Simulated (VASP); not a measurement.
OSZICAR of a VASP run on Ni:

OSZICAR:
```
       N       E                     dE             d eps       ncg     rms          rms(c)
DAV:   1    -0.697173110024E+02   -0.69717E+02   -0.26071E-04  5382   0.267E-01    0.157E-01
DAV:   2    -0.697272187557E+02   -0.99078E-02   -0.38172E-02  4248   0.351E+00    0.192E+00
DAV:   3    -0.697168449743E+02    0.10374E-01   -0.34317E-02  3974   0.320E+00    0.103E-01
DAV:   4    -0.697171635744E+02   -0.31860E-03   -0.35505E-04  4104   0.348E-01    0.490E-02
DAV:   5    -0.697172180943E+02   -0.54520E-04   -0.72571E-05  3592   0.132E-01    0.794E-03
DAV:   6    -0.697171943283E+02    0.23766E-04   -0.17029E-05  3208   0.434E-02    0.346E-03
DAV:   7    -0.697171964321E+02   -0.21038E-05   -0.72436E-06  2896   0.220E-02    0.498E-03
DAV:   8    -0.697172007607E+02   -0.43286E-05   -0.19135E-06  2320   0.127E-02    0.513E-03
DAV:   9    -0.697172244350E+02   -0.23674E-04   -0.72442E-06  2920   0.217E-02    0.352E-03
DAV:  10    -0.697172192237E+02    0.52112E-05   -0.44911E-06  2784   0.186E-02    0.269E-03
DAV:  11    -0.697172308547E+02   -0.11631E-04   -0.45102E-06  2504   0.171E-02    0.171E-03
DAV:  12    -0.697172163591E+02    0.14496E-04   -0.40146E-06  2464   0.148E-02    0.102E-03
DAV:  13    -0.697172304404E+02   -0.14081E-04   -0.76048E-06  2912   0.218E-02    0.529E-04
DAV:  14    -0.697172189470E+02    0.11493E-04   -0.10922E-05  2600   0.257E-02    0.573E-04
DAV:  15    -0.697172188500E+02    0.96969E-07   -0.34746E-06  2648   0.186E-02
   1 F= -.69717219E+02 E0= -.69717901E+02  d E =0.204534E-02  mag=     4.0708
```

### Question
Which electronic solver shows in the log?

### Answer
It is blocked Davidson (ALGO = Normal, or the opening steps of other solvers). The INCAR had ALGO = Normal.

### Question
How was spin treated?

### Answer
Collinear spin (ISPIN = 2): the summary line carries one mag value, 4.07 μB in the cell.

### Question
Can the final energy be trusted as converged?

### Answer
The run converged. It stopped with EDIFF = 1E-6, NELM = 100 (r2SCAN meta-GGA, plane waves, VASP's PBE PAW potentials (set 64)). This is a static run, so only the electrons are converged: the geometry is not fully relaxed, with forces of up to 0.08 eV/Å left on the atoms.

The cell is a thin slab with vacuum, built from Ni (fcc): (100) face.
